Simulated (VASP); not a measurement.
# BiPt (Fm-3m) in VASP: density of states with PBE

Aim: the density of states of BiPt with PBE.

All numbers are computed with VASP 6.6.1; they aren't measurements. Logs are shortened: lines on timing, memory, paths and dates and some standing lists are left out, and cuts for length are marked.

### Step 1. The crystal as given

Symmetry: Fm-3m, No. 225, cubic system. Conventional cell: a = 5.744 Å, b = 5.744 Å, c = 5.744 Å, α = 90.00°, β = 90.00°, γ = 90.00°. Bi (site symmetry m-3m) has 6 Pt at 2.87 Å as nearest neighbours. Pt (site symmetry m-3m) has 6 Bi at 2.87 Å as nearest neighbours.

The cell was built by a generator and needn't be a form met in nature.

### Step 2. Density of states, PBE

Contents of POSCAR:

```
BiPt
1.0
    0.0000000000      2.8720979702      2.8720979702
    2.8720979702      0.0000000000      2.8720979702
    2.8720979702      2.8720979702      0.0000000000
Bi Pt
1 1
Direct
    0.5000000000      0.5000000000      0.5000000000
    0.0000000000      0.0000000000      0.0000000000
```

Contents of INCAR.step1:

```
PREC     = Accurate       # precision mode
ENCUT    = 520            # plane-wave cutoff, eV
EDIFF    = 1E-7           # SCF threshold, eV
ISMEAR   = 0              # smearing method
SIGMA    = 0.1            # smearing width, eV
LREAL    = False          # projectors in reciprocal space
LASPH    = True           # aspherical terms in the spheres
NELM     = 100            # most SCF steps
ALGO     = Normal         # electronic algorithm
ISIF     = 2              # what is computed and relaxed
LWAVE    = False          # write WAVECAR
LCHARG   = True           # write CHGCAR
LMAXMIX  = 4              # l up to which the mixer works
GGA      = PE             # functional
NBANDS   = 20             # bands
```

Contents of KPOINTS.step1:

```
Automatic mesh
0
Gamma
  16 16 16
```

Contents of INCAR.step2:

```
PREC     = Accurate       # precision mode
ENCUT    = 520            # plane-wave cutoff, eV
EDIFF    = 1E-7           # SCF threshold, eV
ISMEAR   = -5             # smearing method
SIGMA    = 0.1            # smearing width, eV
LREAL    = False          # projectors in reciprocal space
LASPH    = True           # aspherical terms in the spheres
NELM     = 100            # most SCF steps
ALGO     = Normal         # electronic algorithm
ISIF     = 2              # what is computed and relaxed
LWAVE    = False          # write WAVECAR
LCHARG   = False          # write CHGCAR
LMAXMIX  = 4              # l up to which the mixer works
GGA      = PE             # functional
LORBIT   = 11             # projections on sites
NBANDS   = 20             # bands
NEDOS    = 1001           # points of the DOS
ICHARG   = 11             # starting density
```

Contents of KPOINTS.step2:

```
Automatic mesh
0
Gamma
  24 24 24
```

Potentials or basis: VASP PAW PBE potentials, release 64 (Bi_d, Pt).

Started as:

```bash
$ cat potpaw_PBE.64/Bi_d/POTCAR potpaw_PBE.64/Pt/POTCAR > POTCAR
$ cp INCAR.step1 INCAR
$ cp KPOINTS.step1 KPOINTS
$ mpirun -np 1 vasp_std > vasp.out
$ cp INCAR.step2 INCAR
$ cp KPOINTS.step2 KPOINTS
$ mpirun -np 1 vasp_std > vasp.out
```

OUTCAR:

```text
PREC = Accurate
   ENCUT = 520
   EDIFF = 1E-7
   ISMEAR = -5
   LREAL = False
   LASPH = True
   NELM = 100
   ISIF = 2
   GGA = PE
   LORBIT = 11
   ICHARG = 11

 ion  position               nearest neighbor table
   1  0.500  0.500  0.500-   2 2.87   2 2.87   2 2.87   2 2.87   2 2.87   2 2.87
   2  0.000  0.000  0.000-   1 2.87   1 2.87   1 2.87   1 2.87   1 2.87   1 2.87

  LATTYP: Found a face centered cubic cell.
 ALAT       =     5.7441959404

  Lattice vectors:

 A1 = (   0.0000000000,   2.8720979702,   2.8720979702)
 A2 = (   2.8720979702,   0.0000000000,   2.8720979702)
 A3 = (   2.8720979702,   2.8720979702,   0.0000000000)

Analysis of symmetry for initial positions (statically):
=====================================================================
 Subroutine PRICEL returns:
 Original cell was already a primitive cell.

 Routine SETGRP: Setting up the symmetry group for a
 face centered cubic supercell.

 Subroutine GETGRP returns: Found 48 space group operations
 (whereof 48 operations were pure point group operations)
 out of a pool of 48 trial point group operations.

The static configuration has the point symmetry O_h .

Analysis of symmetry for dynamics (positions and initial velocities):
=====================================================================
 Subroutine PRICEL returns:
 Original cell was already a primitive cell.

 Routine SETGRP: Setting up the symmetry group for a
 face centered cubic supercell.

 Subroutine GETGRP returns: Found 48 space group operations
 (whereof 48 operations were pure point group operations)
 out of a pool of 48 trial point group operations.

The dynamic configuration has the point symmetry O_h .

 Subroutine INISYM returns: Found 48 space group operations
 (whereof 48 operations are pure point group operations),
 and found     1 'primitive' translations

----------------------------------------------------------------------------------------

                                     Primitive cell

  volume of cell :      47.3836

  direct lattice vectors                    reciprocal lattice vectors
     0.000000000  2.872097970  2.872097970    -0.174088769  0.174088769  0.174088769
     2.872097970  0.000000000  2.872097970     0.174088769 -0.174088769  0.174088769
     2.872097970  2.872097970  0.000000000     0.174088769  0.174088769 -0.174088769

  length of vectors
     4.061759902  4.061759902  4.061759902     0.301530593  0.301530593  0.301530593

  position of ions in fractional coordinates (direct lattice)
     0.500000000  0.500000000  0.500000000
     0.000000000  0.000000000  0.000000000

  ion indices of the primitive-cell ions
   primitive index   ion index
                 1           1
                 2           2

----------------------------------------------------------------------------------------

 KPOINTS: Automatic mesh

Automatic generation of k-mesh.
 Grid dimensions read from file:
 generate k-points for:   24   24   24

 Generating k-lattice:

  Cartesian coordinates                     Fractional coordinates (reciprocal lattice)
    -0.007253699  0.007253699  0.007253699     0.041666667  0.000000000  0.000000000
     0.007253699 -0.007253699  0.007253699     0.000000000  0.041666667  0.000000000
     0.007253699  0.007253699 -0.007253699     0.000000000  0.000000000  0.041666667

  Length of vectors
     0.012563775  0.012563775  0.012563775

  Shift w.r.t. Gamma in fractional coordinates (k-lattice)
     0.000000000  0.000000000  0.000000000

 TETIRR: Found   1864 inequivalent tetrahedra from    82944

 Subroutine IBZKPT returns following result:
 ===========================================

 Found    413 irreducible k-points:

 Following reciprocal coordinates:
            Coordinates               Weight
  0.000000  0.000000  0.000000      1.000000
  0.041667  0.000000  0.000000      8.000000
  0.083333  0.000000  0.000000      8.000000
  0.125000  0.000000  0.000000      8.000000
  0.166667  0.000000  0.000000      8.000000
  0.208333  0.000000  0.000000      8.000000
[... 16 lines left out ...]
  0.416667  0.041667  0.000000     24.000000
  0.458333  0.041667  0.000000     24.000000
 [... further k-points ...]
   k-points           NKPTS =    413   k-points in BZ     NKDIM =    413   number of bands    NBANDS=     20
   number of dos      NEDOS =   1001   number of ions     NIONS =      2
   total plane-waves  NPLWV =  27000
   dimension x,y,z NGX =    30 NGY =   30 NGZ =   30
   dimension x,y,z NGXF=    60 NGYF=   60 NGZF=   60
   ions per type =               1   1
   NGX,Y,Z   is equivalent  to a cutoff of  12.28, 12.28, 12.28 a.u.
   NGXF,Y,Z  is equivalent  to a cutoff of  24.56, 24.56, 24.56 a.u.
 SYSTEM =  unknown system
   PREC   = accura    normal or accurate (medium, high low for compatibility)
   ISTART =      0    job   : 0-new  1-cont  2-samecut
   ICHARG =     11    charge: 1-file 2-atom 10-const
   ISPIN  =      1    spin polarized calculation?
   LNONCOLLINEAR =      F non collinear calculations
   LSORBIT =      F    spin-orbit coupling
   LASPH  =      T    aspherical Exc in radial PAW
   ENCUT  =  520.0 eV  38.22 Ry    6.18 a.u.   7.55  7.55  7.55*2*pi/ulx,y,z
   NELM   =    100;   NELMIN=  2; NELMDL=  0     # of ELM steps
   EDIFF  = 0.1E-06   stopping-criterion for ELM
   LREAL  =      F    real-space projection
   EDIFFG = 0.1E-05   stopping-criterion for IOM
   NSW    =      0    number of steps for IOM
   IBRION =     -1    ionic relax: 0-MD 1-quasi-New 2-CG
   NFREE  =      0    steps in history (QN), initial steepest desc. (CG)
   ISIF   =      2    stress and relaxation
   ISYM   =      2    0-nonsym 1-usesym 2-fastsym
   POTIM  = 0.5000    time-step for ionic-motion
   TEBEG  =    0.0;   TEEND  =   0.0 temperature during run
   PSTRESS=    0.0 pullay stress
   NELECT =      25.0000    total number of electrons
   NUPDOWN=      -1.0000    fix difference up-down
   EMIN   =  10.00;   EMAX   =-10.00  energy-range for DOS
   EFERMI =   0.00;   METHOD = LEGACY
   ISMEAR =    -5;   SIGMA  =   0.10  broadening in eV -4-tet -1-fermi 0-gaus
   EFERMI_NEDOS =   21; number of points for ismear=-14 and -15
   IALGO  =     38    algorithm
   IMIX   =      4    mixing-type and parameters
     AMIX     =   0.40;   BMIX     =  1.00
     AMIX_MAG =   1.60;   BMIX_MAG =  1.00
  volume/ion in A,a.u.               =      23.69       159.88
  Fermi-wavevector in a.u.,A,eV,Ry     =   1.322855  2.499834 23.809453  1.749945
  Thomas-Fermi vector in A             =   2.452506
   LORBIT       =     11    0 simple, 1 ext, 2 COOP (PROOUT), +10 PAW based schemes
   GGA     = PE    functional components
   LHFCALC =     F    Hartree Fock is set to
   AEXX    =    0.0000 exact exchange contribution
   IVDW    =     0    specifies the selected vdW correction
   LEPSILON=     F    determine dielectric tensor
   LRPA    =     F    only Hartree local field effects (RPA)
 non-spin polarized calculation
 Fermi weights with tetrahedron method with Bloechl corrections
  energy-cutoff  :      520.00
  volume of cell :       47.38
 maximum number of plane-waves:      1303

 number of electron      24.9999991 magnetization

 Free energy of the ion-electron system (eV)
  ---------------------------------------------------
  ext. energy  EPLUGINS =         0.00000000
  ---------------------------------------------------
  free energy    TOTEN  =       -10.19565272 eV

  energy without entropy =      -10.19565272  energy(sigma->0) =      -10.19565272

 E-fermi :   8.3047     XC(G=0): -11.1485

 val. band max:        8.3282320775   @ k =  -0.3333   0.3333   0.1667
 cond. band min:       8.2648275665   @ k =   0.3333   0.3333   0.0000
 fundamental gap:     -0.0634045111
 Fermi energy:         8.3047147942

 k-point     1 :       0.0000    0.0000    0.0000
  band No.  band energies     occupation
      1     -14.5338      2.00000
      2     -14.5338      2.00000
      3     -14.5010      2.00000
      4     -14.5010      2.00000
      5     -14.5010      2.00000
      6      -4.3801      2.00000
[... 12 lines left out ...]
     19      18.1216      0.00000
     20      19.1524      0.00000

 k-point     2 :       0.0417    0.0000    0.0000
  band No.  band energies     occupation
      1     -14.5334      2.00000
      2     -14.5334      2.00000
      3     -14.5008      2.00000
      4     -14.5005      2.00000
      5     -14.5005      2.00000
      6      -4.3586      2.00000
[... 12 lines left out ...]
     19      18.0175      0.00000
     20      19.2059      0.00000

 k-point     3 :       0.0833    0.0000    0.0000
  band No.  band energies     occupation
      1     -14.5324      2.00000
      2     -14.5324      2.00000
      3     -14.5003      2.00000
      4     -14.4993      2.00000
      5     -14.4993      2.00000
      6      -4.2943      2.00000
[... 12 lines left out ...]
     19      17.7510      0.00000
     20      19.3321      0.00000

 k-point     4 :       0.1250    0.0000    0.0000
  band No.  band energies     occupation
      1     -14.5307      2.00000
      2     -14.5307      2.00000
      3     -14.4994      2.00000
      4     -14.4971      2.00000
      5     -14.4971      2.00000
      6      -4.1886      2.00000
[... 12 lines left out ...]
     19      17.3897      0.00000
     20      19.4943      0.00000

 k-point     5 :       0.1667    0.0000    0.0000
  band No.  band energies     occupation
      1     -14.5287      2.00000
      2     -14.5287      2.00000
      3     -14.4983      2.00000
      4     -14.4942      2.00000
      5     -14.4942      2.00000
      6      -4.0434      2.00000
[... 12 lines left out ...]
     19      16.9771      0.00000
     20      19.6849      0.00000
[... 353 lines left out ...]
      6      -3.2381      2.00000
[... 12 lines left out ...]
     19      18.1376      0.00000
     20      20.5264      0.00000

 k-point    22 :       0.3750    0.0417    0.0000
  band No.  band energies     occupation
      1     -14.5204      2.00000
      2     -14.5197      2.00000
      3     -14.4924      2.00000
      4     -14.4765      2.00000
      5     -14.4744      2.00000
      6      -2.9946      2.00000
[... 12 lines left out ...]
     19      18.9086      0.00000
     20      20.9652      0.00000

 k-point    23 :       0.4167    0.0417    0.0000
  band No.  band energies     occupation
      1     -14.5192      2.00000
      2     -14.5189      2.00000
      3     -14.4913      2.00000
      4     -14.4733      2.00000
      5     -14.4715      2.00000
      6      -2.7730      2.00000
[... 12 lines left out ...]
     19      19.7296      0.00000
     20      21.4761      0.00000

 k-point    24 :       0.4583    0.0417    0.0000
  band No.  band energies     occupation
      1     -14.5184      2.00000
      2     -14.5183      2.00000
      3     -14.4906      2.00000
      4     -14.4710      2.00000
      5     -14.4697      2.00000
      6      -2.6030      2.00000
[... 12 lines left out ...]
     19      20.5300      0.00000
     20      22.0463      0.00000

 [... further k-points ...]
[... 5 lines left out ...]
  --------------------------------------------------------------------------------------
  -------------------------------------------------------------------------------------
  Total        0.0273337      0.0273337      0.0273337     -0.0000000     -0.0000000      0.0000000
  in kB        0.9242340      0.9242340      0.9242340     -0.0000000     -0.0000000      0.0000000
  external PRESSURE =       0.9242340 kB  Pullay stress =       0.0000000 kB

 VOLUME and BASIS-vectors are now :
 -----------------------------------------------------------------------------
  energy-cutoff  :      520.00
  volume of cell :       47.38
      direct lattice vectors                 reciprocal lattice vectors
     0.000000000  2.872097970  2.872097970    -0.174088769  0.174088769  0.174088769
     2.872097970  0.000000000  2.872097970     0.174088769 -0.174088769  0.174088769
     2.872097970  2.872097970  0.000000000     0.174088769  0.174088769 -0.174088769

 POSITION                                       TOTAL-FORCE (eV/Angst)
 -----------------------------------------------------------------------------------
      2.87210      2.87210      2.87210         0.000000     -0.000000      0.000000
      0.00000      0.00000      0.00000        -0.000000      0.000000     -0.000000
 -----------------------------------------------------------------------------------
    total drift:                                0.000000      0.000000      0.000000

  FREE ENERGIE OF THE ION-ELECTRON SYSTEM (eV)
  ---------------------------------------------------
  free  energy   TOTEN  =       -10.1956527225 eV

  energy  without entropy=      -10.1956527225  energy(sigma->0) =      -10.19565272

 total charge

# of ion       s       p       d       tot
------------------------------------------
    1        1.504   1.285   9.965  12.754
    2        0.726   0.309   8.216   9.251
--------------------------------------------------
tot          2.229   1.594  18.182  22.005
```

Run time: 2.5 min. Hardware: 1 thread of Intel Xeon Platinum 8559C (Emerald Rapids), shared host; peak memory 0.48 GiB.

Results:

| Item | Value |
| --- | --- |
| Valence electrons inside the program's atomic spheres | Bi 12.75; Pt 9.25 |

States per cell in windows of 0.5 eV (zero at the Fermi level; states under -8 eV left out):
```tsv
from (eV)	total	Pt2_d	Bi1_p	Pt2_p	Pt2_s	Bi1_d	Bi1_s
-8.0	0.00	0.00	0.00	0.00	0.00	0.00	0.00
-7.5	0.00	0.00	0.00	0.00	0.00	0.00	0.00
-7.0	0.00	0.00	0.00	0.00	0.00	0.00	0.00
-6.5	0.04	0.01	0.01	0.00	0.01	0.00	0.00
-6.0	0.24	0.03	0.05	0.00	0.05	0.00	0.00
-5.5	0.61	0.12	0.13	0.01	0.11	0.00	0.01
-5.0	0.63	0.16	0.13	0.02	0.08	0.00	0.01
-4.5	0.45	0.17	0.09	0.02	0.03	0.00	0.01
-4.0	2.59	1.50	0.40	0.07	0.01	0.01	0.01
-3.5	1.19	0.83	0.11	0.02	0.01	0.02	0.00
-3.0	0.82	0.68	0.02	0.00	0.00	0.01	0.00
-2.5	3.46	3.01	0.04	0.01	0.04	0.02	0.01
-2.0	1.80	1.28	0.06	0.02	0.19	0.02	0.03
-1.5	0.60	0.32	0.05	0.02	0.07	0.01	0.03
-1.0	0.51	0.22	0.09	0.04	0.03	0.01	0.02
-0.5	0.48	0.18	0.10	0.04	0.02	0.01	0.02
0.0	0.51	0.17	0.12	0.05	0.02	0.01	0.01
0.5	0.49	0.14	0.13	0.05	0.02	0.01	0.01
1.0	0.52	0.12	0.15	0.06	0.02	0.01	0.01
1.5	0.48	0.10	0.14	0.05	0.02	0.01	0.01
2.0	0.45	0.09	0.12	0.05	0.03	0.01	0.01
2.5	0.39	0.07	0.10	0.04	0.03	0.01	0.01
3.0	0.37	0.06	0.10	0.04	0.03	0.01	0.01
3.5	0.36	0.06	0.09	0.04	0.03	0.01	0.01
4.0	0.33	0.04	0.06	0.05	0.04	0.02	0.01
4.5	0.41	0.03	0.05	0.07	0.04	0.03	0.02
5.0	0.45	0.03	0.06	0.08	0.04	0.03	0.02
5.5	0.33	0.02	0.06	0.05	0.03	0.02	0.01
6.0	0.43	0.04	0.07	0.08	0.03	0.03	0.01
6.5	0.45	0.03	0.07	0.08	0.03	0.03	0.01
7.0	0.61	0.07	0.08	0.07	0.03	0.05	0.01
7.5	0.83	0.09	0.09	0.07	0.02	0.07	0.01
```

Caveat: spin-orbit coupling is left out, which moves the levels of the heavy elements; tetrahedron occupations give inexact forces and stress in metals.
